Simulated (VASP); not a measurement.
Method: LDA (Ceperley-Alder, Perdew-Zunger), VASP's LDA PAW potentials (set 64) (plane waves; VASP).

VASP input:

### POSCAR
```
Y
1
    1.4693658911    -2.5450205826     0.0000000000
    1.4693658911     2.5450205826     0.0000000000
   -0.0000000000    -0.0000000000     4.8821391954
Y
2
Direct
  0.3333330000   0.6666670000   0.2500000000
  0.6666670000   0.3333330000   0.7500000000
```

File KPOINTS:
```
Automatic
0
Gamma
14 14 8
0 0 0
```

### INCAR
```
LMAXMIX = 4   ! l cut-off of mixed one-centre charges
LASPH = .TRUE.
LWAVE = .FALSE.
ALGO = Normal   ! blocked Davidson
NSW = 40
NELM = 100   ! most electronic steps
EDIFF = 1E-6
PREC = Accurate
ENCUT = 500
LCHARG = .FALSE.
PSTRESS = 450   ! kbar
SYSTEM = Y
ISIF = 3   ! ions, shape and volume
LREAL = .FALSE.
IBRION = 2   ! conjugate gradients
SIGMA = 0.1   ! width (eV)
EDIFFG = -0.02
ISMEAR = 1
```

POTCAR, in this order: Y_sv (LDA.64 set). Program: vasp_std.

Question: What does the run give for the energy per atom (σ→0), volume per atom, band gap (on the k-mesh)?

Answer: 
| Property | Value |
|---|---|
| energy per atom (σ→0) | -5.774 eV/atom |
| band gap (on the k-mesh) | none (metal, semimetal or under 0.01 eV) |
| volume per atom | 18.24 Å³/atom |

**OSZICAR**
```
...
       N       E                     dE             d eps       ncg     rms          rms(c)
DAV:   1    -0.115552818854E+02    0.35500E-02   -0.30550E-01  3614   0.459E+00    0.430E-01
DAV:   2    -0.115508311600E+02    0.44507E-02   -0.11361E-02  4342   0.772E-01    0.279E-01
DAV:   3    -0.115493159965E+02    0.15152E-02   -0.37540E-03  4615   0.474E-01    0.189E-01
DAV:   4    -0.115493108230E+02    0.51734E-05   -0.14538E-04  4582   0.888E-02    0.629E-02
DAV:   5    -0.115493025264E+02    0.82966E-05   -0.32407E-05  4608   0.409E-02    0.708E-03
DAV:   6    -0.115493024233E+02    0.10312E-06   -0.12137E-06  2407   0.919E-03
   2 F= -.13041098E+01 E0= -.13037116E+01  d E =-.931413E-03
```

The crystal is elemental yttrium, held in the hcp structure of ambient pressure; real yttrium has changed to other close-packed stackings well below the pressure used here. This run relaxes it under an external pressure of 45 GPa. Symmetry was kept, so distortions that lower it aren't found.
